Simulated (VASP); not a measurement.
# CaTlBr3 (Pm-3m) in VASP: notebook

Aim: see how the results for CaTlBr3 move with the level of theory and the settings. Levels: r2SCAN, PBE. Tasks: single point.

Everything below comes from runs of VASP 6.6.1. Logs are shortened: lines on timing, memory, paths and dates and some standing lists are left out, and cuts for length are marked.

## 1. The cell of the first run

It takes space group Pm-3m (No. 221, cubic). The conventional cell has a = 5.631 Å, b = 5.631 Å, c = 5.631 Å, α = 90.00°, β = 90.00°, γ = 90.00°. Within 5.2 Å of Tl (site symmetry m-3m) lie 12 Br at 3.98 Å and 8 Ca at 4.88 Å. Ca (site symmetry m-3m) has 6 Br at 2.82 Å within 3.7 Å. Within 3.7 Å of Br (site symmetry 4/mmm) lie 2 Ca at 2.82 Å.

## 2. Single point, r2SCAN

POSCAR

```
CaTlBr3
1.0
    5.6310499729      0.0000000000      0.0000000000
    0.0000000000      5.6310499729      0.0000000000
    0.0000000000      0.0000000000      5.6310499729
Tl Ca Br
1 1 3
Direct
    0.0000000000      0.0000000000      0.0000000000
    0.5000000000      0.5000000000      0.5000000000
    0.5000000000      0.5000000000      0.0000000000
    0.5000000000      0.0000000000      0.5000000000
    0.0000000000      0.5000000000      0.5000000000
```

INCAR.step1

```
PREC = Accurate
ENCUT = 550
ISMEAR = 0
SIGMA = 0.01
LREAL = F
LASPH = T
NELM = 120
NBANDS = 30
GGA = PE
ALGO = Normal
EDIFF = 1E-5
LWAVE = T
LCHARG = F
GGA_COMPAT = F
```

INCAR.step2

```
PREC = Accurate
ENCUT = 550
EDIFF = 1E-6
ISMEAR = 0
SIGMA = 0.01
LREAL = F
LASPH = T
NELM = 120
ALGO = Normal
ISIF = 2
LWAVE = F
LCHARG = T
METAGGA = R2SCAN
LMIXTAU = T
LELF = T
LVHAR = T
NBANDS = 30
ISTART = 1
GGA_COMPAT = F
```

KPOINTS

```
regular mesh
0
Gamma
  4 4 4
```

Potentials or basis: VASP PAW PBE potentials, release 64 (Tl_d, Ca_sv, Br).

The run is started by

```
$ cat potpaw_PBE.64/Tl_d/POTCAR potpaw_PBE.64/Ca_sv/POTCAR potpaw_PBE.64/Br/POTCAR > POTCAR
$ cp INCAR.step1 INCAR
$ mpirun -np 1 vasp_std > vasp.out
$ cp INCAR.step2 INCAR
$ mpirun -np 1 vasp_std > vasp.out
```

OUTCAR:

```text
PREC = Accurate
   ENCUT = 550
   EDIFF = 1E-6
   ISMEAR = 0
   LREAL = F
   LASPH = T
   NELM = 120
   ISIF = 2
   METAGGA = R2SCAN
   ISTART = 1

 ion  position               nearest neighbor table
   1  0.000  0.000  0.000-
   2  0.500  0.500  0.500-   3 2.82   4 2.82   5 2.82   3 2.82   4 2.82   5 2.82
   3  0.500  0.500  0.000-   2 2.82   2 2.82
   4  0.500  0.000  0.500-   2 2.82   2 2.82
   5  0.000  0.500  0.500-   2 2.82   2 2.82

  LATTYP: Found a simple cubic cell.
 ALAT       =     5.6310499729

  Lattice vectors:

 A1 = (   5.6310499729,   0.0000000000,   0.0000000000)
 A2 = (   0.0000000000,   5.6310499729,   0.0000000000)
 A3 = (   0.0000000000,   0.0000000000,   5.6310499729)

Analysis of symmetry for initial positions (statically):
=====================================================================
 Subroutine PRICEL returns:
 Original cell was already a primitive cell.

 Routine SETGRP: Setting up the symmetry group for a
 simple cubic supercell.

 Subroutine GETGRP returns: Found 48 space group operations
 (whereof 48 operations were pure point group operations)
 out of a pool of 48 trial point group operations.

The static configuration has the point symmetry O_h .

Analysis of symmetry for dynamics (positions and initial velocities):
=====================================================================
 Subroutine PRICEL returns:
 Original cell was already a primitive cell.

 Routine SETGRP: Setting up the symmetry group for a
 simple cubic supercell.

 Subroutine GETGRP returns: Found 48 space group operations
 (whereof 48 operations were pure point group operations)
 out of a pool of 48 trial point group operations.

The dynamic configuration has the point symmetry O_h .

 Subroutine INISYM returns: Found 48 space group operations
 (whereof 48 operations are pure point group operations),
 and found     1 'primitive' translations

----------------------------------------------------------------------------------------

                                     Primitive cell

  volume of cell :     178.5534

  direct lattice vectors                    reciprocal lattice vectors
     5.631049973  0.000000000  0.000000000     0.177586774  0.000000000  0.000000000
     0.000000000  5.631049973  0.000000000     0.000000000  0.177586774  0.000000000
     0.000000000  0.000000000  5.631049973     0.000000000  0.000000000  0.177586774

  length of vectors
     5.631049973  5.631049973  5.631049973     0.177586774  0.177586774  0.177586774

  position of ions in fractional coordinates (direct lattice)
     0.000000000  0.000000000  0.000000000
     0.500000000  0.500000000  0.500000000
     0.500000000  0.500000000  0.000000000
     0.500000000  0.000000000  0.500000000
     0.000000000  0.500000000  0.500000000

  ion indices of the primitive-cell ions
   primitive index   ion index
                 1           1
                 2           2
                 3           3
                 4           4
                 5           5

----------------------------------------------------------------------------------------

 KPOINTS: regular mesh

Automatic generation of k-mesh.
 Grid dimensions read from file:
 generate k-points for:    4    4    4

 Generating k-lattice:

  Cartesian coordinates                     Fractional coordinates (reciprocal lattice)
     0.044396694  0.000000000  0.000000000     0.250000000  0.000000000  0.000000000
     0.000000000  0.044396694  0.000000000     0.000000000  0.250000000  0.000000000
     0.000000000  0.000000000  0.044396694     0.000000000  0.000000000  0.250000000

  Length of vectors
     0.044396694  0.044396694  0.044396694

  Shift w.r.t. Gamma in fractional coordinates (k-lattice)
     0.000000000  0.000000000  0.000000000

 Subroutine IBZKPT returns following result:
 ===========================================

 Found     10 irreducible k-points:

 Following reciprocal coordinates:
            Coordinates               Weight
  0.000000  0.000000  0.000000      1.000000
  0.250000  0.000000  0.000000      6.000000
  0.500000  0.000000  0.000000      3.000000
  0.250000  0.250000  0.000000     12.000000
  0.500000  0.250000  0.000000     12.000000
  0.500000  0.500000  0.000000      3.000000
  0.250000  0.250000  0.250000      8.000000
  0.500000  0.250000  0.250000     12.000000
  0.500000  0.500000  0.250000      6.000000
  0.500000  0.500000  0.500000      1.000000
   k-points           NKPTS =     10   k-points in BZ     NKDIM =     10   number of bands    NBANDS=     30
   number of dos      NEDOS =    301   number of ions     NIONS =      5
   total plane-waves  NPLWV = 110592
   dimension x,y,z NGX =    48 NGY =   48 NGZ =   48
   dimension x,y,z NGXF=    96 NGYF=   96 NGZF=   96
   ions per type =               1   1   3
   NGX,Y,Z   is equivalent  to a cutoff of  14.17, 14.17, 14.17 a.u.
   NGXF,Y,Z  is equivalent  to a cutoff of  28.34, 28.34, 28.34 a.u.
 SYSTEM =  unknown system
   PREC   = accura    normal or accurate (medium, high low for compatibility)
   ISTART =      1    job   : 0-new  1-cont  2-samecut
   ICHARG =      0    charge: 1-file 2-atom 10-const
   ISPIN  =      1    spin polarized calculation?
   LNONCOLLINEAR =      F non collinear calculations
   LSORBIT =      F    spin-orbit coupling
   LASPH  =      T    aspherical Exc in radial PAW
   ENCUT  =  550.0 eV  40.42 Ry    6.36 a.u.  10.77 10.77 10.77*2*pi/ulx,y,z
   NELM   =    120;   NELMIN=  2; NELMDL=  0     # of ELM steps
   EDIFF  = 0.1E-05   stopping-criterion for ELM
   LREAL  =      F    real-space projection
   EDIFFG = 0.1E-04   stopping-criterion for IOM
   NSW    =      0    number of steps for IOM
   IBRION =     -1    ionic relax: 0-MD 1-quasi-New 2-CG
   NFREE  =      0    steps in history (QN), initial steepest desc. (CG)
   ISIF   =      2    stress and relaxation
   ISYM   =      2    0-nonsym 1-usesym 2-fastsym
   POTIM  = 0.5000    time-step for ionic-motion
   TEBEG  =    0.0;   TEEND  =   0.0 temperature during run
   PSTRESS=    0.0 pullay stress
   NELECT =      44.0000    total number of electrons
   NUPDOWN=      -1.0000    fix difference up-down
   EMIN   =  10.00;   EMAX   =-10.00  energy-range for DOS
   EFERMI =   0.00;   METHOD = LEGACY
   ISMEAR =     0;   SIGMA  =   0.01  broadening in eV -4-tet -1-fermi 0-gaus
   EFERMI_NEDOS =   21; number of points for ismear=-14 and -15
   IALGO  =     38    algorithm
   IMIX   =      4    mixing-type and parameters
     AMIX     =   0.40;   BMIX     =  1.00
     AMIX_MAG =   1.60;   BMIX_MAG =  1.00
  volume/ion in A,a.u.               =      35.71       240.99
  Fermi-wavevector in a.u.,A,eV,Ry     =   1.026368  1.939554 14.332796  1.053431
  Thomas-Fermi vector in A             =   2.160257
   LORBIT       =      0    0 simple, 1 ext, 2 COOP (PROOUT), +10 PAW based schemes
   METAGGA = R2SCAN    functional components
   LHFCALC =     F    Hartree Fock is set to
   AEXX    =    0.0000 exact exchange contribution
   IVDW    =     0    specifies the selected vdW correction
   LEPSILON=     F    determine dielectric tensor
   LRPA    =     F    only Hartree local field effects (RPA)
 non-spin polarized calculation
 Gauss-broadening in eV      SIGMA  =   0.01
  energy-cutoff  :      550.00
  volume of cell :      178.55
 maximum number of plane-waves:      5248
 NGX is ok and might be reduce to    48
   NGX = 21   NGY = 21   NGZ = 21

 number of electron      43.9999991 magnetization

 Free energy of the ion-electron system (eV)
  ---------------------------------------------------
  ext. energy  EPLUGINS =         0.00000000
  ---------------------------------------------------
  free energy    TOTEN  =      -108.60668313 eV

  energy without entropy =     -108.60668313  energy(sigma->0) =     -108.60668313

 E-fermi :  -0.2769     XC(G=0):  -8.2905

 val. band max:       -0.4118623002   @ k =   0.5000   0.5000   0.5000
 cond. band min:       3.3291583980   @ k =   0.5000   0.0000   0.0000
 fundamental gap:      3.7410206982
 Fermi energy:        -0.2768720190

 k-point     1 :       0.0000    0.0000    0.0000
  band No.  band energies     occupation
      1     -40.7376      2.00000
      2     -20.9113      2.00000
      3     -20.9113      2.00000
      4     -20.9113      2.00000
      5     -14.0190      2.00000
      6     -13.6347      2.00000
[... 22 lines left out ...]
     29       6.3131      0.00000
     30       6.3842      0.00000

 k-point     2 :       0.2500    0.0000    0.0000
  band No.  band energies     occupation
      1     -40.7376      2.00000
      2     -20.9238      2.00000
      3     -20.9112      2.00000
      4     -20.9112      2.00000
      5     -13.9553      2.00000
      6     -13.6337      2.00000
[... 22 lines left out ...]
     29       6.3922      0.00000
     30       6.4916      0.00000

 k-point     3 :       0.5000    0.0000    0.0000
  band No.  band energies     occupation
      1     -40.7376      2.00000
      2     -20.9363      2.00000
      3     -20.9110      2.00000
      4     -20.9110      2.00000
      5     -13.8891      2.00000
      6     -13.6344      2.00000
[... 22 lines left out ...]
     29       6.3978      0.00000
     30       6.5474      0.00000

 k-point     4 :       0.2500    0.2500    0.0000
  band No.  band energies     occupation
      1     -40.7376      2.00000
      2     -20.9237      2.00000
      3     -20.9236      2.00000
      4     -20.9110      2.00000
      5     -13.8914      2.00000
      6     -13.6312      2.00000
[... 154 lines left out ...]
     29       7.1568      0.00000
     30       7.5620      0.00000

 k-point     9 :       0.5000    0.5000    0.2500
  band No.  band energies     occupation
      1     -40.7374      2.00000
      2     -20.9357      2.00000
      3     -20.9357      2.00000
      4     -20.9232      2.00000
      5     -13.6938      2.00000
      6     -13.6260      2.00000
[... 22 lines left out ...]
     29       7.0687      0.00000
     30       8.2610      0.00000

 k-point    10 :       0.5000    0.5000    0.5000
  band No.  band energies     occupation
      1     -40.7374      2.00000
      2     -20.9355      2.00000
      3     -20.9355      2.00000
      4     -20.9355      2.00000
      5     -13.6249      2.00000
      6     -13.6249      2.00000
[... 22 lines left out ...]
     29       7.2647      0.00000
     30       7.2647      0.00000

------------------------ aborting loop because EDIFF is reached ----------------------------------------

  FORCE on cell =-STRESS in cart. coord.  units (eV):
  Direction    XX          YY          ZZ          XY          YZ          ZX
  --------------------------------------------------------------------------------------
  -------------------------------------------------------------------------------------
  Total        0.1016596      0.1016596      0.1016596     -0.0000000     -0.0000000     -0.0000000
  in kB        0.9122019      0.9122019      0.9122019     -0.0000000     -0.0000000     -0.0000000
  external PRESSURE =       0.9122019 kB  Pullay stress =       0.0000000 kB

 VOLUME and BASIS-vectors are now :
 -----------------------------------------------------------------------------
  energy-cutoff  :      550.00
  volume of cell :      178.55
      direct lattice vectors                 reciprocal lattice vectors
     5.631049973  0.000000000  0.000000000     0.177586774  0.000000000  0.000000000
     0.000000000  5.631049973  0.000000000     0.000000000  0.177586774  0.000000000
     0.000000000  0.000000000  5.631049973     0.000000000  0.000000000  0.177586774

 POSITION                                       TOTAL-FORCE (eV/Angst)
 -----------------------------------------------------------------------------------
      0.00000      0.00000      0.00000         0.000000      0.000000      0.000000
      2.81552      2.81552      2.81552         0.000000      0.000000      0.000000
      2.81552      2.81552      0.00000         0.000000      0.000000      0.000000
      2.81552      0.00000      2.81552         0.000000      0.000000      0.000000
      0.00000      2.81552      2.81552         0.000000      0.000000      0.000000
 -----------------------------------------------------------------------------------
    total drift:                                0.000000     -0.000000     -0.000000

  FREE ENERGIE OF THE ION-ELECTRON SYSTEM (eV)
  ---------------------------------------------------
  free  energy   TOTEN  =      -108.6066831260 eV

  energy  without entropy=     -108.6066831260  energy(sigma->0) =     -108.60668313
```

Run time: 4.6 min. Hardware: 1 thread of Intel Xeon 8481C, shared host; peak memory 0.39 GiB.

Results:

| Quantity | Value |
| --- | --- |
| Free energy | -108.6067 eV |
| Pressure | 0.1 GPa |
| Band gap on the k mesh | 3.74 eV (least direct gap 4.16 eV) |

Levels at points of the mesh, in eV from the valence-band top:
| k point | band 20 | band 21 | band 22 | band 23 | band 24 | band 25 |
| --- | --- | --- | --- | --- | --- | --- |
| (0.00, 0.00, 0.00) | -0.39 | -0.39 | -0.39 | 5.45 | 5.45 | 5.45 |
| (0.50, 0.00, 0.00) | -0.64 | -0.42 | -0.42 | 3.74 | 4.94 | 4.94 |
| (0.50, 0.50, 0.00) | -0.96 | -0.96 | 0.00 | 4.41 | 4.66 | 4.66 |
| (0.50, 0.50, 0.50) | 0.00 | 0.00 | 0.00 | 5.34 | 5.34 | 5.34 |

Caveat: the PAW data sets were made with another functional, which shifts forces and pressure a little; spin-orbit coupling is left out, which moves the levels of the heavy elements. A k mesh can miss the band edges.

## 3. Single point, PBE (37.95 Å³/atom)

This run uses another cell than the first one, of 37.95 Å³/atom.

INCAR

```
  PREC = Accurate
  ENCUT = 500
  EDIFF = 1E-6
  ISMEAR = 0
  SIGMA = 0.01
  LREAL = F
  LASPH = T
  NELM = 120
  ALGO = Normal
  ISIF = 2
  LWAVE = F
  LCHARG = T
  GGA = PE
  LELF = T
  LVHAR = T
  NBANDS = 30
  GGA_COMPAT = F
```

KPOINTS is that of step 2.

Changes to POSCAR since step 2:

```diff
@@ -2,5 +2,5 @@
 1.0
-    5.6310499729      0.0000000000      0.0000000000
-    0.0000000000      5.6310499729      0.0000000000
-    0.0000000000      0.0000000000      5.6310499729
+    5.7461710670      0.0000000000      0.0000000000
+    0.0000000000      5.7461710670      0.0000000000
+    0.0000000000      0.0000000000      5.7461710670
 Tl Ca Br
```

Potentials or basis: VASP PAW PBE potentials, release 64 (Tl_d, Ca_sv, Br).

The run is started by

```
$ cat potpaw_PBE.64/Tl_d/POTCAR potpaw_PBE.64/Ca_sv/POTCAR potpaw_PBE.64/Br/POTCAR > POTCAR
$ mpirun -np 1 vasp_std > vasp.out
```

Wall time 94 s (1 thread of Intel Xeon (Emerald Rapids), shared host); peak memory 0.28 GiB.

It converged, with:

```
Free energy            : -16.7277 eV
Pressure               : -0.5 GPa
Band gap on the k mesh : 3.25 eV (least direct gap 3.64 eV)
```

Levels at points of the mesh, in eV from the valence-band top:
| k point | band 18 | band 19 | band 20 | band 21 | band 22 | band 23 | band 24 | band 25 | band 26 | band 27 |
| --- | --- | --- | --- | --- | --- | --- | --- | --- | --- | --- |
| (0.00, 0.00, 0.00) | -0.53 | -0.53 | -0.37 | -0.37 | -0.37 | 4.83 | 4.83 | 4.83 | 4.86 | 4.86 |
| (0.50, 0.00, 0.00) | -0.94 | -0.64 | -0.64 | -0.39 | -0.39 | 3.25 | 4.35 | 4.35 | 4.93 | 5.91 |
| (0.50, 0.50, 0.00) | -0.99 | -0.99 | -0.85 | -0.85 | 0.00 | 3.90 | 4.08 | 4.08 | 5.85 | 5.85 |
| (0.50, 0.50, 0.50) | -1.36 | -1.36 | 0.00 | 0.00 | 0.00 | 4.69 | 4.69 | 4.69 | 6.46 | 6.46 |

Caveat: spin-orbit coupling is left out, which moves the levels of the heavy elements.
